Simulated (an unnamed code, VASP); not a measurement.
# CaMgB10O17 (borate glass) in two plane-wave programs, part 2 of 3

Wanted: the spread between two codes on one cell, functional and k mesh. Of the first pair: The structure shown is the start of the unnamed-code relaxation below; VASP solves that cell, so the two are compared at the walk's first step.

VASP 6.6.1 and the unnamed code.

So far: The starting structure; the unnamed code: relaxation, PBE.

**3. VASP: single point, PBE, start cell, pair 1**

Level of this step: PBE; plane waves and PAW (B, Ca_sv, Mg, O) (VASP).

The same cell, functional, mesh and smearing now go to VASP, with its own data sets.

Lines of VASP's logs that name or quote its potential files are left out.

Input file INCAR:

```
SYSTEM = CaMgB10O17
PREC = Accurate
ENCUT = 520
EDIFF = 1E-06
NELM = 120
ISMEAR = -1
SIGMA = 0.05
LREAL = .FALSE.
ALGO = Normal
GGA = PE
NBANDS = 92
LORBIT = 11
LWAVE = .FALSE.
LCHARG = .FALSE.
ISIF = 2
LASPH = .TRUE.
GGA_COMPAT = .FALSE.
EFERMI = MIDGAP
KPAR = 4
```

Input file POSCAR:

```
CaMgB10O17
1.0
    7.0406000000      0.0000000000      0.0000000000
    0.0000000000      7.0406000000      0.0000000000
    0.0000000000      0.0000000000      7.0406000000
B Ca Mg O
10 1 1 17
Direct
    0.3187529472      0.1921759509      0.3324340255
    0.1760209357      0.5108820271      0.8629730421
    0.7460050280      0.6955850354      0.6044510411
    0.4604519501      0.2444909525      0.9747639406
    0.3366900548      0.0406189813      0.6809859955
    0.7655989546      0.3516400591      0.7983730080
    0.1814730279      0.5207100247      0.4700359344
    0.9507120132      0.0102069426      0.7266289805
    0.0124130046      0.6958929637      0.1644139704
    0.9498879357      0.0532000114      0.2604019544
    0.6429579865      0.4227730591      0.2966869301
    0.5842610005      0.9603949947      0.3102370537
    0.3077060194      0.3798430531      0.9318829361
    0.3145990399      0.3914079766      0.3982519956
    0.9312609721      0.8774520637      0.1680450530
    0.0630940545      0.6142879868      0.3397109621
    0.7965910576      0.1367789677      0.3488840440
    0.6397639406      0.7205120302      0.4395070022
    0.1481289947      0.9888620288      0.7151950118
    0.4537939948      0.0915430503      0.8320390308
    0.1288630230      0.1311990455      0.2830049996
    0.8805779337      0.1930720393      0.7643500554
    0.0594669488      0.6039570491      0.9951039684
    0.4432309746      0.1704560691      0.1679990342
    0.3915549811      0.0726399739      0.4922060620
    0.1674080334      0.5436920149      0.6667890521
    0.6456189813      0.3463290061      0.9570130387
    0.7598010113      0.5111000483      0.6794470642
    0.8337670085      0.8541060421      0.6866950260
```

Input file KPOINTS:

```
Automatic mesh
0
Gamma
2 2 2
0 0 0
```

PAW data sets: B, Ca_sv, Mg and O (PBE family, release 64).

Launch:

```sh
> mpirun -np 4 vasp_std
```

Numbers of over 12 decimals in the logs are rounded to 6 here.

What it wrote:

```text
[banner, memory and clock lines left out]
running    4 mpi-ranks, on    1 nodes
 distrk:  each k-point on    1 cores,    4 groups
 distr:  one band on    1 cores,    1 groups

 POSCAR found type information on POSCAR B CaMgO
 POSCAR found :  4 types and      29 ions
|                                                                             |
|               ----> ADVICE to this user running VASP <----                  |
|                                                                             |
|     You have a (more or less) 'large supercell' and for larger cells it     |
|     might be more efficient to use real-space projection operators.         |
|     Therefore, try LREAL= Auto in the INCAR file.                           |
|     Mind: For very accurate calculation, you might also keep the            |
|     reciprocal projection scheme (i.e. LREAL=.FALSE.).                      |
|                                                                             |

 LDA part: xc-table for (Slater+PW92), standard interpolation
 POSCAR, INCAR and KPOINTS ok, starting setup
 FFT: planning ... GRIDC
 FFT: planning ... GRID_SOFT
 FFT: planning ... GRID
 WAVECAR not read
 entering main loop
       N       E                     dE             d eps       ncg     rms          rms(c)
DAV:   1     0.105740316312E+04    0.10574E+04   -0.75658E+04  1472   0.146E+03
DAV:   2    -0.150351340287E+03   -0.12078E+04   -0.11625E+04  1844   0.361E+02
DAV:   3    -0.243557667372E+03   -0.93206E+02   -0.92488E+02  1856   0.107E+02
DAV:   4    -0.245677780114E+03   -0.21201E+01   -0.21133E+01  2008   0.151E+01
DAV:   5    -0.245797350763E+03   -0.11957E+00   -0.11953E+00  2200   0.231E+00    0.302E+01
DAV:   6    -0.223202704744E+03    0.22595E+02   -0.89814E+01  1664   0.315E+01    0.104E+01
DAV:   7    -0.222696128103E+03    0.50658E+00   -0.31947E+00  1888   0.623E+00    0.642E+00
DAV:   8    -0.222437286268E+03    0.25884E+00   -0.11803E+00  1688   0.436E+00    0.130E+00
DAV:   9    -0.222421253863E+03    0.16032E-01   -0.12560E-01  1864   0.165E+00    0.598E-01
DAV:  10    -0.222434432393E+03   -0.13179E-01   -0.81858E-02  1616   0.110E+00    0.376E-01
DAV:  11    -0.222436088005E+03   -0.16556E-02   -0.93639E-03  1712   0.495E-01    0.155E-01
DAV:  12    -0.222439469969E+03   -0.33820E-02   -0.58193E-03  1552   0.299E-01    0.746E-02
DAV:  13    -0.222439687592E+03   -0.21762E-03   -0.59328E-04  1672   0.113E-01    0.386E-02
DAV:  14    -0.222439783137E+03   -0.95545E-04   -0.39029E-04  1552   0.771E-02    0.211E-02
DAV:  15    -0.222439791976E+03   -0.88391E-05   -0.25983E-05  1728   0.261E-02    0.141E-02
DAV:  16    -0.222439793754E+03   -0.17774E-05   -0.31371E-05  1536   0.253E-02    0.563E-03
DAV:  17    -0.222439794354E+03   -0.60070E-06   -0.62239E-06  1656   0.123E-02
   1 F= -.22243979E+03 E0= -.22243979E+03  d E =-.787929E-17
```

Hardware: 4 MPI ranks of Intel Xeon at 2.80GHz (Skylake/Cascade Lake), shared host.

Parts of OUTCAR (step 3):

```text
ion  position               nearest neighbor table
   1  0.319  0.192  0.332-  21 1.45  24 1.46  14 1.48  25 1.50  12 2.49
   2  0.176  0.511  0.863-  13 1.40  26 1.40  23 1.40
   3  0.746  0.696  0.604-  18 1.39  29 1.40  28 1.41
   4  0.460  0.244  0.975-  24 1.46  13 1.47  20 1.47  27 1.49
   5  0.337  0.041  0.681-  20 1.39  19 1.40  25 1.40
   6  0.766  0.352  0.798-  22 1.40  27 1.40  28 1.40
   7  0.181  0.521  0.470-  26 1.40  14 1.40  16 1.40
   8  0.951  0.010  0.727-  19 1.40  29 1.40  22 1.40
   9  0.012  0.696  0.164-  23 1.40  15 1.40  16 1.41
  10  0.950  0.053  0.260-  17 1.38  21 1.38  15 1.40  12 2.68
  11  0.643  0.423  0.297-  17 2.32  18 2.33  14 2.43  24 2.44  27 2.45  12 3.28
  12  0.584  0.960  0.310-  18 1.96  17 1.96  25 2.03  24 2.04   1 2.49  10 2.68  15 2.70  11 3.28

  LATTYP: Found a simple cubic cell.
 ALAT       =     7.0406000000

 Subroutine GETGRP returns: Found  1 space group operations
 (whereof  1 operations were pure point group operations)

The static configuration has the point symmetry C_1 .

 Found      8 irreducible k-points:

   k-points           NKPTS =      8   k-points in BZ     NKDIM =      8   number of bands    NBANDS=     92

   dimension x,y,z NGX =    54 NGY =   54 NGZ =   54
   dimension x,y,z NGXF=   108 NGYF=  108 NGZF=  108

   ENCUT  =  520.0 eV  38.22 Ry    6.18 a.u.  13.09 13.09 13.09*2*pi/ulx,y,z

   NELECT =     144.0000    total number of electrons

 k-points in reciprocal lattice and weights: Automatic mesh
   0.00000000  0.00000000  0.00000000       0.125
   0.50000000  0.00000000  0.00000000       0.125
   0.00000000  0.50000000  0.00000000       0.125
   0.00000000  0.00000000  0.50000000       0.125
   0.50000000  0.50000000  0.00000000       0.125
   0.00000000  0.50000000  0.50000000       0.125
   0.50000000  0.00000000  0.50000000       0.125
   0.50000000  0.50000000  0.50000000       0.125

 average (electrostatic) potential at core
       1 -32.5324       2 -32.6792       3 -32.5741       4 -32.2882       5 -32.3500
       6 -32.8878       7 -33.0207       8 -32.7479       9 -33.2659      10 -31.8495
      11 -47.8187      12 -39.4682      13 -73.4541      14 -74.2663      15 -74.9300
      16 -75.0318      17 -73.1414      18 -73.6569      19 -74.2414      20 -73.4335
      21 -73.3318      22 -74.5443      23 -74.7935      24 -74.6442      25 -74.5500
      26 -74.4941      27 -74.2163      28 -74.9777      29 -74.3709

 E-fermi :   2.1453

 k-point     1 :       0.0000    0.0000    0.0000
  band No.  band energies     occupation
    ...
     68      -0.4437      2.00000
     69      -0.2306      2.00000
     70      -0.1449      2.00000
     71       0.0326      2.00000
     72       0.1949      2.00000
     73       4.0958      0.00000
     74       4.8093      0.00000
     75       5.5332      0.00000
     76       5.9472      0.00000
     77       5.9765      0.00000
    ...

 k-point     2 :       0.5000    0.0000    0.0000
  band No.  band energies     occupation
    ...
     68      -0.5543      2.00000
     69      -0.3211      2.00000
     70      -0.1234      2.00000
     71      -0.0655      2.00000
     72       0.0442      2.00000
     73       4.5400      0.00000
     74       4.8161      0.00000
     75       5.7128      0.00000
     76       5.7533      0.00000
     77       5.8111      0.00000
    ...

 k-point     3 :       0.0000    0.5000    0.0000
  band No.  band energies     occupation
    ...
     68      -0.4658      2.00000
     69      -0.2194      2.00000
     70      -0.1516      2.00000
     71       0.0135      2.00000
     72       0.1825      2.00000
     73       4.4655      0.00000
     74       4.9434      0.00000
     75       5.4796      0.00000
     76       5.8133      0.00000
     77       5.9316      0.00000
    ...

  Total       -7.3530860    -16.7961551    -19.9180381      4.0305353     -0.9020404     -1.4092987
  in kB      -33.7560184    -77.1065807    -91.4382964     18.5030915     -4.1410223     -6.4697070
  external PRESSURE =     -67.4336318 kB  Pullay stress =       0.0000000 kB

  energy-cutoff  :      520.00
  volume of cell :      349.00
      direct lattice vectors                 reciprocal lattice vectors
     7.040600000  0.000000000  0.000000000     0.142033349  0.000000000  0.000000000
     0.000000000  7.040600000  0.000000000     0.000000000  0.142033349  0.000000000
     0.000000000  0.000000000  7.040600000     0.000000000  0.000000000  0.142033349

 POSITION                                       TOTAL-FORCE (eV/Angst)
 -----------------------------------------------------------------------------------
      2.24421      1.35303      2.34053        -3.729161      0.204306     -0.021708
      1.23929      3.59692      6.07585         1.968742     -1.768183      0.407721
      5.25232      4.89734      4.25570         0.140060      1.102027     -0.128272
      3.24186      1.72136      6.86292        -1.483745      0.164580     -2.275420
      2.37050      0.28598      4.79455        -1.104659      1.892907      1.529885
      5.39028      2.47576      5.62103        -0.325978     -0.865884      0.049436
      1.27768      3.66611      3.30933         0.212441     -1.158432      0.497840
      6.69358      0.07186      5.11590         0.366621     -0.054576     -0.810040
      0.08740      4.89950      1.15757         1.882325      0.291225     -0.174390
      6.68778      0.37456      1.83339         1.804337      1.342879      1.915191
      4.52681      2.97658      2.08885         0.318631     -0.283888      0.306098
      4.11355      6.76176      2.18426         0.690075      0.005610      0.744180
      2.16644      2.67432      6.56101        -1.114437      1.526500      0.012968
      2.21497      2.75575      2.80393         0.657547      1.062359      0.061319
      6.55664      6.17779      1.18314        -0.302653     -1.519754     -0.823787
      0.44422      4.32496      2.39177        -0.387564      0.296969      0.492411
      5.60848      0.96301      2.45635         0.141974     -0.332023     -1.264146
      4.50432      5.07284      3.09439         0.305943     -0.691869      0.254546
      1.04292      6.96218      5.03540        -0.419129     -0.100590     -0.042477
      3.19498      0.64452      5.85805        -0.214559     -1.056237     -1.034710
      0.90727      0.92372      1.99253        -1.029995     -0.605575     -0.489866
      6.19980      1.35934      5.38148        -0.260015      0.420474     -0.123049
      0.41868      4.25222      7.00613        -0.787457      0.842641      0.159812
      3.12061      1.20011      1.18281         1.257673     -0.720537      1.100743
      2.75678      0.51143      3.46543         1.134333     -0.693171     -0.423606
      1.17865      3.82792      4.69460        -0.614496      0.630605     -0.725940
      4.54554      2.43836      6.73795         0.630895      0.538254      0.496243
      5.34946      3.59845      4.78372         0.116678     -0.542629     -0.092514
      5.87022      6.01342      4.83475         0.145571      0.072011      0.401532
 -----------------------------------------------------------------------------------
    total drift:                                0.001736     -0.000381     -0.001571

  FREE ENERGIE OF THE ION-ELECTRON SYSTEM (eV)
  ---------------------------------------------------
  free  energy   TOTEN  =      -222.4397943543 eV

  energy  without entropy=     -222.4397943543  energy(sigma->0) =     -222.43979435

 total charge
# of ion       s       p       d       tot
------------------------------------------
    1        0.644   1.310   0.000   1.954
    2        0.663   1.303   0.000   1.966
    3        0.678   1.326   0.000   2.004
    4        0.635   1.282   0.000   1.917
    5        0.683   1.328   0.000   2.011
    6        0.676   1.310   0.000   1.985
    7        0.673   1.300   0.000   1.973
    8        0.658   1.293   0.000   1.950
    9        0.674   1.314   0.000   1.988
   10        0.699   1.377   0.000   2.076
   11        2.023   5.858   0.228   8.109
   12        0.147   0.161   0.070   0.379
   13        1.534   3.676   0.000   5.210
   14        1.540   3.687   0.000   5.227
   15        1.542   3.682   0.000   5.224
   16        1.534   3.687   0.000   5.222
   17        1.555   3.602   0.000   5.157
   18        1.547   3.604   0.000   5.151
   19        1.535   3.689   0.000   5.224
   20        1.539   3.667   0.000   5.206
   21        1.534   3.702   0.000   5.236
   22        1.531   3.686   0.000   5.218
   23        1.531   3.695   0.000   5.226
   24        1.543   3.706   0.000   5.249
   25        1.540   3.699   0.000   5.239
   26        1.530   3.697   0.000   5.227
   27        1.543   3.673   0.000   5.215
   28        1.533   3.690   0.000   5.223
   29        1.529   3.691   0.000   5.221
--------------------------------------------------
tot         34.992  81.697   0.299 116.987

[... 3 further parts left out ...]
```

The run ends at a pressure of -6.74 GPa, with forces up to 3.7 eV/Å.

**4. Differences**

Known differences besides the potentials themselves: the data sets hold 152 valence electrons in the unnamed code (on its PAW soft_1 files) and 144 in VASP; the cutoff is 420 eV in the unnamed code and 520 eV in VASP. Total energies have different zeros and are not compared.

Forces on 10 of the 29 atoms, those with the largest forces and the largest differences (eV/Å; atoms numbered as in POSCAR):

```tsv
atom	unnamed code x, y, z	VASP x, y, z
B1	-3.733, 0.219, -0.026	-3.729, 0.204, -0.022
B2	2.004, -1.792, 0.422	1.969, -1.768, 0.408
B3	0.110, 1.108, -0.188	0.140, 1.102, -0.128
B4	-1.488, 0.173, -2.299	-1.484, 0.165, -2.275
B5	-1.117, 1.955, 1.540	-1.105, 1.893, 1.530
B9	1.923, 0.308, -0.152	1.882, 0.291, -0.174
B10	1.784, 1.340, 1.954	1.804, 1.343, 1.915
O13	-1.133, 1.543, 0.009	-1.114, 1.526, 0.013
O17	0.212, -0.344, -1.301	0.142, -0.332, -1.264
O18	0.363, -0.750, 0.341	0.306, -0.692, 0.255
```

The forces differ by 25 meV/Å r.m.s., which is 2.6 % of the r.m.s. force of 0.951 eV/Å (both taken over all components).

**5. The unnamed code: relaxation, PBE**

This run makes the geometry at which the two programs are then compared. The cell compared in this pair holds 327.77 Å³, against 349.00 Å³ for the pair before.

The structure compared here is the end of the unnamed-code relaxation.

This is the run of step 2 again, met here at its other cell.

(Part 2 of 3 ends here.)

[Lines on the potential files, build, host, timing and source positions are cut from VASP's logs without a mark.]

[Logs are printed without paths, hosts, clocks, repeated set-up lines and the standing remarks that a program may print on its own settings, such as how far it seeks lower states.]

[Hosts, paths, dates, database ids (printed as entryN), source tags and the programs' standing remarks are cut or masked in the printed files.]

[VASP runs that did not converge can be left out without a line of their own.]
